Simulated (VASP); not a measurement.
# BaHI (P1) in VASP: a series of runs

The runs below take BaHI through single point, with PBE.

Program: VASP 6.6.1. These are calculated values, not measurements. Logs are shortened: lines on timing, memory, paths and dates and some standing lists are left out, and cuts for length are marked.

### Step 1. The cell of the first run

The typed cell holds 6 atoms: a = 4.828 Å, b = 4.824 Å, c = 7.877 Å, α = 90.13°, β = 90.04°, γ = 89.86°.

### Step 2. Single point, PBE

Contents of INCAR:

```
SYSTEM = BaHI
PREC = Accurate
ENCUT = 400
EDIFF = 1E-6
ISMEAR = -1
SIGMA = 0.1
LREAL = .False.
LASPH = .True.
NELM = 120
ALGO = Normal
ISIF = 2
LWAVE = .False.
LCHARG = .True.
GGA = PE
LELF = .True.
LVHAR = .True.
NBANDS = 27
GGA_COMPAT = .False.
```

Contents of KPOINTS:

```
regular mesh
0
Gamma
  3 3 2
  0 0 0
```

Contents of POSCAR:

```
BaHI
1.0
    4.8276620000      0.0058180000     -0.0016480000
    0.0058180000      4.8237570000     -0.0054480000
   -0.0026840000     -0.0088770000      7.8766350000
Ba H I
2 2 2
Direct
    0.9834952663      0.5032492993      0.1883863480
    0.4676648432      0.9961202952      0.8078315899
    0.0002437489      0.9702247632      0.9871478349
    0.5040262446      0.5372369106      0.0130373569
    0.0022885325      0.4855646490      0.6755873705
    0.5110002878      0.9985841577      0.3175983672
```

Potentials or basis: VASP PAW PBE potentials, release 64 (Ba_sv, H, I).

Run with:

```bash
cat potpaw_PBE.64/Ba_sv/POTCAR potpaw_PBE.64/H/POTCAR potpaw_PBE.64/I/POTCAR > POTCAR
mpirun -np 1 vasp_std > vasp.out
```

OUTCAR:

```text
SYSTEM = BaHI
   PREC = Accurate
   ENCUT = 400
   EDIFF = 1E-6
   ISMEAR = -1
   LREAL = .False.
   LASPH = .True.
   NELM = 120
   ISIF = 2
   GGA = PE

 ion  position               nearest neighbor table
   1  0.983  0.503  0.188-   4 2.70   3 2.76   6 3.45   6 3.49   6 3.64   6 3.66   5 3.84   5 4.04
                             2 4.49   2 4.51   2 4.56   2 4.60
   2  0.468  0.996  0.808-   3 2.67   4 2.75   5 3.42   5 3.49   5 3.66   5 3.71   6 3.87   6 4.02
                             1 4.49   1 4.51   1 4.56   1 4.60
   3  0.000  0.970  0.987-   2 2.67   1 2.76
   4  0.504  0.537  0.013-   1 2.70   2 2.75
   5  0.002  0.486  0.676-   2 3.42   2 3.49   2 3.66   2 3.71   1 3.84   1 4.04
   6  0.511  0.999  0.318-   1 3.45   1 3.49   1 3.64   1 3.66   2 3.87   2 4.02

  LATTYP: Found a triclinic cell.
 ALAT       =    13.3598194757
 B/A-ratio  =     0.3613571123
 C/A-ratio  =     1.2324162351
 COS(alpha) =     0.0000526045
 COS(beta)  =     0.6687475171
 COS(gamma) =     0.7231820180

  Lattice vectors:

 A1 = (  -9.6584580000,  -4.8265160000,  -7.8678910000)
 A2 = (  -4.8276620000,  -0.0058180000,   0.0016480000)
 A3 = (  -0.0004500000,  -4.8060030000, -15.7478220000)

Analysis of symmetry for initial positions (statically):
=====================================================================
 Subroutine PRICEL returns:
 Original cell was already a primitive cell.

 Routine SETGRP: Setting up the symmetry group for a
 triclinic supercell.

 Subroutine GETGRP returns: Found  1 space group operations
 (whereof  1 operations were pure point group operations)
 out of a pool of  2 trial point group operations.

The static configuration has the point symmetry C_1 .

Analysis of symmetry for dynamics (positions and initial velocities):
=====================================================================
 Subroutine PRICEL returns:
 Original cell was already a primitive cell.

 Routine SETGRP: Setting up the symmetry group for a
 triclinic supercell.

 Subroutine GETGRP returns: Found  1 space group operations
 (whereof  1 operations were pure point group operations)
 out of a pool of  2 trial point group operations.

The dynamic configuration has the point symmetry C_1 .

 Subroutine INISYM returns: Found  1 space group operations
 (whereof  1 operations are pure point group operations),
 and found     1 'primitive' translations

----------------------------------------------------------------------------------------

                                     Primitive cell

  volume of cell :     183.4264

  direct lattice vectors                    reciprocal lattice vectors
     4.827662000  0.005818000 -0.001648000     0.207139930 -0.000249755  0.000070302
     0.005818000  4.823757000 -0.005448000    -0.000249755  0.207307857  0.000233552
    -0.002684000 -0.008877000  7.876635000     0.000043166  0.000143336  0.126957944

  length of vectors
     4.827665787  4.823763585  7.876640459     0.207140093  0.207308139  0.126958033

  position of ions in fractional coordinates (direct lattice)
     0.983495266  0.503249299  0.188386348
     0.467664843  0.996120295  0.807831590
     0.000243749  0.970224763  0.987147835
     0.504026245  0.537236911  0.013037357
     0.002288533  0.485564649  0.675587370
     0.511000288  0.998584158  0.317598367

  ion indices of the primitive-cell ions
   primitive index   ion index
                 1           1
                 2           2
                 3           3
                 4           4
                 5           5
                 6           6

----------------------------------------------------------------------------------------

 KPOINTS: regular mesh

Automatic generation of k-mesh.
 Grid dimensions read from file:
 generate k-points for:    3    3    2

 Generating k-lattice:

  Cartesian coordinates                     Fractional coordinates (reciprocal lattice)
     0.069046643 -0.000083252  0.000023434     0.333333333 -0.000000000 -0.000000000
    -0.000083252  0.069102619  0.000077851     0.000000000  0.333333333  0.000000000
     0.000021583  0.000071668  0.063478972     0.000000000  0.000000000  0.500000000

  Length of vectors
     0.069046698  0.069102713  0.063479016

  Shift w.r.t. Gamma in fractional coordinates (k-lattice)
     0.000000000  0.000000000  0.000000000

 Subroutine IBZKPT returns following result:
 ===========================================

 Found     10 irreducible k-points:

 Following reciprocal coordinates:
            Coordinates               Weight
  0.000000  0.000000  0.000000      1.000000
  0.333333 -0.000000  0.000000      2.000000
 -0.000000  0.333333  0.000000      2.000000
  0.333333  0.333333  0.000000      2.000000
 -0.333333  0.333333 -0.000000      2.000000
  0.000000  0.000000  0.500000      1.000000
  0.333333 -0.000000  0.500000      2.000000
 -0.000000  0.333333  0.500000      2.000000
  0.333333  0.333333  0.500000      2.000000
 -0.333333  0.333333  0.500000      2.000000
   k-points           NKPTS =     10   k-points in BZ     NKDIM =     10   number of bands    NBANDS=     27
   number of dos      NEDOS =    301   number of ions     NIONS =      6
   total plane-waves  NPLWV =  55296
   dimension x,y,z NGX =    32 NGY =   32 NGZ =   54
   dimension x,y,z NGXF=    64 NGYF=   64 NGZF=  108
   ions per type =               2   2   2
   NGX,Y,Z   is equivalent  to a cutoff of  11.02, 11.03, 11.40 a.u.
   NGXF,Y,Z  is equivalent  to a cutoff of  22.04, 22.06, 22.79 a.u.
 SYSTEM =  BaHI
   PREC   = accura    normal or accurate (medium, high low for compatibility)
   ISTART =      0    job   : 0-new  1-cont  2-samecut
   ICHARG =      2    charge: 1-file 2-atom 10-const
   ISPIN  =      1    spin polarized calculation?
   LNONCOLLINEAR =      F non collinear calculations
   LSORBIT =      F    spin-orbit coupling
   LASPH  =      T    aspherical Exc in radial PAW
   ENCUT  =  400.0 eV  29.40 Ry    5.42 a.u.   7.87  7.87 12.84*2*pi/ulx,y,z
   NELM   =    120;   NELMIN=  2; NELMDL= -5     # of ELM steps
   EDIFF  = 0.1E-05   stopping-criterion for ELM
   LREAL  =      F    real-space projection
   EDIFFG = 0.1E-04   stopping-criterion for IOM
   NSW    =      0    number of steps for IOM
   IBRION =     -1    ionic relax: 0-MD 1-quasi-New 2-CG
   NFREE  =      0    steps in history (QN), initial steepest desc. (CG)
   ISIF   =      2    stress and relaxation
   ISYM   =      2    0-nonsym 1-usesym 2-fastsym
   POTIM  = 0.5000    time-step for ionic-motion
   TEBEG  =    0.0;   TEEND  =   0.0 temperature during run
   PSTRESS=    0.0 pullay stress
   NELECT =      36.0000    total number of electrons
   NUPDOWN=      -1.0000    fix difference up-down
   EMIN   =  10.00;   EMAX   =-10.00  energy-range for DOS
   EFERMI =   0.00;   METHOD = LEGACY
   ISMEAR =    -1;   SIGMA  =   0.10  broadening in eV -4-tet -1-fermi 0-gaus
   EFERMI_NEDOS =   21; number of points for ismear=-14 and -15
   IALGO  =     38    algorithm
   IMIX   =      4    mixing-type and parameters
     AMIX     =   0.40;   BMIX     =  1.00
     AMIX_MAG =   1.60;   BMIX_MAG =  1.00
  volume/ion in A,a.u.               =      30.57       206.30
  Fermi-wavevector in a.u.,A,eV,Ry     =   0.951382  1.797852 12.315018  0.905128
  Thomas-Fermi vector in A             =   2.079847
   LORBIT       =      0    0 simple, 1 ext, 2 COOP (PROOUT), +10 PAW based schemes
   GGA     = PE    functional components
   LHFCALC =     F    Hartree Fock is set to
   AEXX    =    0.0000 exact exchange contribution
   IVDW    =     0    specifies the selected vdW correction
   LEPSILON=     F    determine dielectric tensor
   LRPA    =     F    only Hartree local field effects (RPA)
 non-spin polarized calculation
  energy-cutoff  :      400.00
  volume of cell :      183.43
 maximum number of plane-waves:      3348
   NGX = 15   NGY = 15   NGZ = 25

 number of electron      35.9999998 magnetization

 Free energy of the ion-electron system (eV)
  ---------------------------------------------------
  ext. energy  EPLUGINS =         0.00000000
  ---------------------------------------------------
  free energy    TOTEN  =       -20.63165972 eV

  energy without entropy =      -20.63165762  energy(sigma->0) =      -20.63165867

 E-fermi :   3.1989     XC(G=0):  -8.2534

 val. band max:        1.9842955678   @ k =   0.0000   0.0000   0.5000
 cond. band min:       4.3882256040   @ k =   0.0000   0.0000   0.5000
 fundamental gap:      2.4039300362
 Fermi energy:         3.1988951916

 k-point     1 :       0.0000    0.0000    0.0000
  band No.  band energies     occupation
      1     -24.9924      2.00000
      2     -24.9541      2.00000
      3     -10.5636      2.00000
      4     -10.3322      2.00000
      5     -10.1872      2.00000
      6     -10.1407      2.00000
[... 19 lines left out ...]
     26       6.6153      0.00000
     27       6.7493      0.00000

 k-point     2 :       0.3333   -0.0000    0.0000
  band No.  band energies     occupation
      1     -24.9847      2.00000
      2     -24.9523      2.00000
      3     -10.7230      2.00000
      4     -10.6908      2.00000
      5     -10.2898      2.00000
      6     -10.1478      2.00000
[... 19 lines left out ...]
     26       7.2232      0.00000
     27       7.6885      0.00000

 k-point     3 :      -0.0000    0.3333    0.0000
  band No.  band energies     occupation
      1     -24.9846      2.00000
      2     -24.9524      2.00000
      3     -10.7365      2.00000
      4     -10.7041      2.00000
      5     -10.2936      2.00000
      6     -10.1324      2.00000
[... 174 lines left out ...]
      1     -24.9793      2.00000
      2     -24.9487      2.00000
      3     -10.6461      2.00000
      4     -10.5920      2.00000
      5     -10.2988      2.00000
      6     -10.1903      2.00000
[... 19 lines left out ...]
     26       7.3806      0.00000
     27       7.7486      0.00000

 k-point    10 :      -0.3333    0.3333    0.5000
  band No.  band energies     occupation
      1     -24.9793      2.00000
      2     -24.9487      2.00000
      3     -10.6486      2.00000
      4     -10.6043      2.00000
      5     -10.2960      2.00000
      6     -10.1864      2.00000
[... 19 lines left out ...]
     26       7.3725      0.00000
     27       7.6824      0.00000

------------------------ aborting loop because EDIFF is reached ----------------------------------------

  FORCE on cell =-STRESS in cart. coord.  units (eV):
  Direction    XX          YY          ZZ          XY          YZ          ZX
  --------------------------------------------------------------------------------------
  -------------------------------------------------------------------------------------
  Total       -0.4715722      0.1391486     -0.4396285     -0.1931863      0.3674377     -0.1149029
  in kB       -4.1190499      1.2154234     -3.8400306     -1.6874272      3.2094640     -1.0036445
  external PRESSURE =      -2.2478857 kB  Pullay stress =       0.0000000 kB

 VOLUME and BASIS-vectors are now :
 -----------------------------------------------------------------------------
  energy-cutoff  :      400.00
  volume of cell :      183.43
      direct lattice vectors                 reciprocal lattice vectors
     4.827662000  0.005818000 -0.001648000     0.207139930 -0.000249755  0.000070302
     0.005818000  4.823757000 -0.005448000    -0.000249755  0.207307857  0.000233552
    -0.002684000 -0.008877000  7.876635000     0.000043166  0.000143336  0.126957944

 POSITION                                       TOTAL-FORCE (eV/Angst)
 -----------------------------------------------------------------------------------
      4.75040      2.43160      1.47949         0.264575     -0.001216     -0.576088
      2.26136      4.80059      6.35680         0.435078     -0.123958      0.580200
      0.00417      4.67137      7.77012        -0.083114      0.152546      0.112675
      2.43636      2.59432      0.09893        -0.121400     -0.220315     -0.173767
      0.01206      2.33626      5.31871        -0.251576      0.101363     -0.408169
      2.47189      4.81708      2.49532        -0.243562      0.091579      0.465149
 -----------------------------------------------------------------------------------
    total drift:                               -0.000206      0.000094     -0.000069

  FREE ENERGIE OF THE ION-ELECTRON SYSTEM (eV)
  ---------------------------------------------------
  free  energy   TOTEN  =       -20.6316597233 eV

  energy  without entropy=      -20.6316576181  energy(sigma->0) =      -20.63165867
```

It took 30 s on 1 thread of Intel Xeon 8481C, shared host; peak memory 0.23 GiB.

What came out:

- Free energy: -20.6317 eV
- Pressure: -0.2 GPa
- Largest force: 0.736 eV/Å
- Band gap on the k mesh: 2.40 eV

Forces in eV/Å, atoms in the order of the input:
```
Ba   0.265 -0.001 -0.576
Ba   0.435 -0.124  0.580
H   -0.083  0.153  0.113
H   -0.121 -0.220 -0.174
I   -0.252  0.101 -0.408
I   -0.244  0.092  0.465
```

Caveat: the k points lie up to 0.43 Å⁻¹ apart; spin-orbit coupling is left out, which moves the levels of the heavy elements. A k mesh can miss the band edges.

(Part 1 of 2 ends here.)
